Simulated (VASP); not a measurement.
# Mo2SeS3 (an interface model) in VASP: further runs

The runs below take Mo2SeS3 (an interface model) through single point, relaxation of the atoms, with PBEsol+D3(BJ).

All numbers are computed with VASP 6.6.1; they aren't measurements. Logs are shortened: lines on timing, memory, paths and dates and some standing lists are left out, and cuts for length are marked.

## 1. The crystal as given

The cell holds a interface, 6 atoms: a = 3.146 Å, b = 3.146 Å, c = 24.520 Å, α = 90.00°, β = 90.00°, γ = 120.00°.

The cell was built by a generator and needn't be a form met in nature.

## 2. Single point, PBEsol+D3(BJ)

INCAR reads:

```
ALGO     = Fast           # electronic algorithm
DIPOL    = 0.5 0.5 0.499
EDIFF    = 1E-7           # SCF threshold, eV
ENCUT    = 520            # plane-wave cutoff, eV
GGA      = PS             # functional
IDIPOL   = 3            
ISIF     = 2              # what is computed and relaxed
ISMEAR   = 0              # smearing method
IVDW     = 12             # dispersion correction
LASPH    = True           # aspherical terms in the spheres
LCHARG   = False          # write CHGCAR
LDIPOL   = True         
LREAL    = False          # projectors in reciprocal space
LWAVE    = False          # write WAVECAR
NBANDS   = 35             # bands
NELM     = 100            # most SCF steps
PREC     = Accurate       # precision mode
SIGMA    = 0.04           # smearing width, eV
```

KPOINTS reads:

```
k-points
0
Gamma
  12 12 1
```

POSCAR reads:

```
Mo2SeS3
1.0
    3.1461890182      0.0000000000      0.0000000000
   -1.5730945091      2.7246796149      0.0000000000
    0.0000000000      0.0000000000     24.5200000000
S Mo Se
3 2 1
Direct
    0.6666666667      0.3333333333      0.3169164656
    0.6666666667      0.3333333333      0.4434799681
    0.3333333333      0.6666666667      0.5521237191
    0.3333333333      0.6666666667      0.3802091071
    0.0000000000      0.0000000000      0.6147838728
    0.3333333333      0.6666666667      0.6847380909
```

Potentials or basis: VASP PAW PBE potentials, release 64 (S, Mo_sv, Se).

Launch:

```bash
$ cat potpaw_PBE.64/S/POTCAR potpaw_PBE.64/Mo_sv/POTCAR potpaw_PBE.64/Se/POTCAR > POTCAR
$ mpirun -np 1 vasp_std > vasp.out
```

OUTCAR:

```text
EDIFF = 1E-7
   ENCUT = 520
   GGA = PS
   ISIF = 2
   ISMEAR = 0
   IVDW = 12
   LASPH = True
   LREAL = False
   NELM = 100
   PREC = Accurate
 IVDW          = 12

 ion  position               nearest neighbor table
   1  0.667  0.333  0.317-   4 2.39   4 2.39   4 2.39
   2  0.667  0.333  0.443-   4 2.39   4 2.39   4 2.39
   3  0.333  0.667  0.552-   5 2.38   5 2.38   5 2.38
   4  0.333  0.667  0.380-   2 2.39   2 2.39   2 2.39   1 2.39   1 2.39   1 2.39
   5  0.000  0.000  0.615-   3 2.38   3 2.38   3 2.38   6 2.50   6 2.50   6 2.50
   6  0.333  0.667  0.685-   5 2.50   5 2.50   5 2.50

  LATTYP: Found a hexagonal cell.
 ALAT       =     3.1461890182
 C/A-ratio  =     7.7935559047

  Lattice vectors:

 A1 = (   3.1461890182,   0.0000000000,   0.0000000000)
 A2 = (  -1.5730945091,   2.7246796149,   0.0000000000)
 A3 = (   0.0000000000,   0.0000000000,  24.5200000000)

Analysis of symmetry for initial positions (statically):
=====================================================================
 Subroutine PRICEL returns:
 Original cell was already a primitive cell.

 Routine SETGRP: Setting up the symmetry group for a
 hexagonal supercell.

 Subroutine GETGRP returns: Found  6 space group operations
 (whereof  6 operations were pure point group operations)
 out of a pool of 24 trial point group operations.

The static configuration has the point symmetry C_3v.

Analysis of symmetry for dynamics (positions and initial velocities):
=====================================================================
 Subroutine PRICEL returns:
 Original cell was already a primitive cell.

 Routine SETGRP: Setting up the symmetry group for a
 hexagonal supercell.

 Subroutine GETGRP returns: Found  6 space group operations
 (whereof  6 operations were pure point group operations)
 out of a pool of 24 trial point group operations.

The dynamic configuration has the point symmetry C_3v.

 Subroutine INISYM returns: Found  6 space group operations
 (whereof  6 operations are pure point group operations),
 and found     1 'primitive' translations

----------------------------------------------------------------------------------------

                                     Primitive cell

  volume of cell :     210.1942

[... 97 lines left out ...]
   ISYM   =      2    0-nonsym 1-usesym 2-fastsym
   POTIM  = 0.5000    time-step for ionic-motion
   TEBEG  =    0.0;   TEEND  =   0.0 temperature during run
   PSTRESS=    0.0 pullay stress
   NELECT =      52.0000    total number of electrons
   NUPDOWN=      -1.0000    fix difference up-down
   EMIN   =  10.00;   EMAX   =-10.00  energy-range for DOS
   EFERMI =   0.00;   METHOD = LEGACY
   ISMEAR =     0;   SIGMA  =   0.04  broadening in eV -4-tet -1-fermi 0-gaus
   EFERMI_NEDOS =   21; number of points for ismear=-14 and -15
   IALGO  =     68    algorithm
   IMIX   =      4    mixing-type and parameters
     AMIX     =   0.40;   BMIX     =  1.00
     AMIX_MAG =   1.60;   BMIX_MAG =  1.00
  volume/ion in A,a.u.               =      35.03       236.41
  Fermi-wavevector in a.u.,A,eV,Ry     =   1.027706  1.942083 14.370206  1.056180
  Thomas-Fermi vector in A             =   2.161665
   LORBIT       =      0    0 simple, 1 ext, 2 COOP (PROOUT), +10 PAW based schemes
   GGA     = PS    functional components
   LHFCALC =     F    Hartree Fock is set to
   AEXX    =    0.0000 exact exchange contribution
   IVDW    =    12    specifies the selected vdW correction
   LEPSILON=     F    determine dielectric tensor
   LRPA    =     F    only Hartree local field effects (RPA)
 non-spin polarized calculation
 RMM-DIIS sequential band-by-band and
 Gauss-broadening in eV      SIGMA  =   0.04
  energy-cutoff  :      520.00
  volume of cell :      210.19
 maximum number of plane-waves:      5688
 NGX is ok and might be reduce to    24
   NGX = 11   NGY = 11   NGZ = 91

 dipolmoment           0.000000      0.000000      0.000031 electrons x Angstroem

 number of electron      51.9999999 magnetization

 dipolmoment           0.000000      0.000000     -0.028126 electrons x Angstroem

 Free energy of the ion-electron system (eV)
  ---------------------------------------------------
  ext. energy  EPLUGINS =         0.00000000
  ---------------------------------------------------
  free energy    TOTEN  =       -45.86051587 eV

  energy without entropy =      -45.86051587  energy(sigma->0) =      -45.86051587

 E-fermi :   1.7901     XC(G=0):  -5.9787

 val. band max:        1.6112658774   @ k =   0.0000   0.0000   0.0000
 cond. band min:       2.4132156434   @ k =   0.1667   0.1667   0.0000
 fundamental gap:      0.8019497660
 Fermi energy:         1.7901277198

 k-point     1 :       0.0000    0.0000    0.0000
  band No.  band energies     occupation
      1     -59.9724      2.00000
      2     -59.7819      2.00000
      3     -34.1836      2.00000
      4     -34.0425      2.00000
      5     -33.9276      2.00000
      6     -33.9276      2.00000
[... 711 lines left out ...]
     34       5.8893      0.00000
     35       7.4445      0.00000

------------------------ aborting loop because EDIFF is reached ----------------------------------------

 vacuum level on the upper side and lower side of the slab       (xc-potential included)        -0.302         0.278

 Edisp (eV)   -2.01585

 E8    (eV) :    -1.3074

  FORCE on cell =-STRESS in cart. coord.  units (eV):
  Direction    XX          YY          ZZ          XY          YZ          ZX
  --------------------------------------------------------------------------------------
  -------------------------------------------------------------------------------------
  Total      -0.01798    -0.01798     0.06400    -0.00000     0.00000     0.00000
  in kB      -0.13705    -0.13705     0.48787    -0.00000     0.00000     0.00000
  external pressure =        0.07 kB  Pullay stress =        0.00 kB

 VOLUME and BASIS-vectors are now :
 -----------------------------------------------------------------------------
  energy-cutoff  :      520.00
  volume of cell :      210.19
      direct lattice vectors                 reciprocal lattice vectors
     3.146189018  0.000000000  0.000000000     0.317844857  0.183507814  0.000000000
    -1.573094509  2.724679615  0.000000000     0.000000000  0.367015628  0.000000000
     0.000000000  0.000000000 24.520000000     0.000000000  0.000000000  0.040783034

 POSITION                                       TOTAL-FORCE (eV/Angst)
 -----------------------------------------------------------------------------------
      1.57309      0.90823      7.77079        -0.000000      0.000000     -0.001836
      1.57309      0.90823     10.87413         0.000000     -0.000000     -0.004074
     -0.00000      1.81645     13.53807         0.000000     -0.000000      0.000702
     -0.00000      1.81645      9.32273        -0.000000      0.000000     -0.001521
      0.00000      0.00000     15.07450        -0.000000     -0.000000     -0.042273
     -0.00000      1.81645     16.78978        -0.000000     -0.000000      0.049002
 -----------------------------------------------------------------------------------
    total drift:                                0.000000     -0.000000     -0.000120

  FREE ENERGIE OF THE ION-ELECTRON SYSTEM (eV)
  ---------------------------------------------------
  free  energy   TOTEN  =       -47.8763689328 eV

  energy  without entropy=      -47.8763689328  energy(sigma->0) =      -47.87636893

 vacuum level on the upper side and lower side of the slab         6.067         6.661
```

Wall time 2.1 min (1 thread of Intel Xeon 6975P-C (Granite Rapids), shared host); peak memory 0.41 GiB.

What came out:

```yaml
Free_energy: -47.8764 eV
Largest_force: 0.049 eV/Å
Band_gap_on_the_k_mesh: 0.80 eV, indirect (least direct gap 1.66 eV)
Dispersion_energy_per_atom: -0.336 eV
```

Forces on the atoms (eV/Å):
```
S    0.000  0.000 -0.002
S    0.000  0.000 -0.004
S    0.000  0.000  0.001
Mo   0.000  0.000 -0.002
Mo   0.000  0.000 -0.042
Se   0.000  0.000  0.049
```

Caveat: the PAW data sets were made with another functional, which shifts forces and pressure a little. A hybrid or GW would open this gap; PBEsol tends to underestimate it.

## 3. Relaxation of the atoms, PBEsol+D3(BJ)

INCAR reads:

```
SYSTEM = Mo2SeS3
ALGO     = Fast           ! electronic algorithm
DIPOL    = 0.5 0.5 0.499
EDIFF    = 1E-6           ! SCF threshold, eV
EDIFFG   = -0.006         ! ionic threshold
ENCUT    = 520            ! plane-wave cutoff, eV
GGA      = PS             ! functional
IBRION   = 2              ! ionic algorithm
IDIPOL   = 3            
ISIF     = 2              ! what is computed and relaxed
ISMEAR   = 0              ! smearing method
IVDW     = 12             ! dispersion correction
LASPH    = .True.         ! aspherical terms in the spheres
LCHARG   = .False.        ! write CHGCAR
LDIPOL   = .True.       
LREAL    = .False.        ! projectors in reciprocal space
LWAVE    = .False.        ! write WAVECAR
NELM     = 100            ! most SCF steps
NSW      = 90             ! ionic steps
PREC     = Accurate       ! precision mode
SIGMA    = 0.04           ! smearing width, eV
```

KPOINTS reads:

```
k-points
0
Gamma
  12 12 1
  0 0 0
```

POSCAR reads:

```
Mo2SeS3
1.0
    3.1461890354      0.0000000000      0.0000000000
   -1.5730945177      2.7246796000      0.0000000000
    0.0000000000      0.0000000000     24.5200000000
S Mo Se
3 2 1
Selective dynamics
Direct
    0.6666670000      0.3333330000      0.3058727569  F F T
    0.6666670000      0.3333330000      0.4331158238  T T T
    0.3333330000      0.6666670000      0.5636215334  F F T
    0.3333330000      0.6666670000      0.3694942904  T T T
    0.0000000000      0.0000000000      0.6260195759  T T T
    0.3333330000      0.6666670000      0.6941272431  T T T
```

Potentials or basis: VASP PAW PBE potentials, release 64 (S, Mo_sv, Se).

Launch:

```bash
$ cat potpaw_PBE.64/S/POTCAR potpaw_PBE.64/Mo_sv/POTCAR potpaw_PBE.64/Se/POTCAR > POTCAR
$ mpirun -np 1 vasp_std > vasp.out
```

It took 15 min on 1 thread of Intel Xeon 6975P-C (Granite Rapids), shared host; peak memory 0.44 GiB.

It converged, with:

```
Free energy                : -47.8765 eV
Energy gained by relaxing  : 14.8 meV/atom
Ionic steps                : 21
Band gap on the k mesh     : 0.81 eV, indirect (least direct gap 1.66 eV)
Dispersion energy per atom : -0.335 eV
```

The path:
```
step  energy change (eV)  largest force (eV/Å)  pressure (GPa)
   1              0.0000                0.8383            0.27
   2             -0.0181                0.6277           -0.43
   3             -0.0215                0.4527           -0.24
   4             -0.0264                0.1749           -0.61
   5             -0.0268                0.0831           -0.54
   6             -0.0279                0.0857           -0.54
   7             -0.0312                0.0972           -0.54
   8             -0.0377                0.1222           -0.55
   9             -0.0499                0.1718           -0.55
  10             -0.0704                0.2707           -0.54
  11             -0.0795                0.4577           -0.40
  12             -0.0829                0.3810           -0.48
  13             -0.0847                0.3136           -0.43
  14             -0.0870                0.1826           -0.33
  15             -0.0868                0.3087           -0.13
  16             -0.0877                0.1774           -0.24
  17             -0.0883                0.1208           -0.18
  18             -0.0888                0.0177           -0.06
  19             -0.0888                0.0110           -0.04
  20             -0.0888                0.0158           -0.05
  21             -0.0888                0.0027           -0.05
```

Final structure:
```xyz
6
Lattice="3.1462 0.0000 0.0000 -1.5731 2.7247 0.0000 0.0000 0.0000 24.5200" Properties=species:S:1:pos:R:3 pbc="T T T"
S     1.5731    0.9082    7.7635
S     1.5731    0.9082   10.8673
S     0.0000    1.8165   13.5440
Mo    0.0000    1.8165    9.3157
Mo    0.0000    0.0000   15.0807
Se    0.0000    1.8165   16.7989
```

Levels at points of the mesh, in eV from the valence-band top:
```csv
k point,band 23,band 24,band 25,band 26,band 27,band 28,band 29,band 30
"(0.00, 0.00, 0.00)",-1.80,-1.80,-1.22,0.00,1.97,1.97,2.17,2.17
"(0.50, 0.00, 0.00)",-1.83,-1.59,-1.44,-1.29,1.51,1.68,1.97,2.02
```

Caveat: the PAW data sets were made with another functional, which shifts forces and pressure a little. PBEsol gaps usually lie below the measured ones, often by a third to a half.
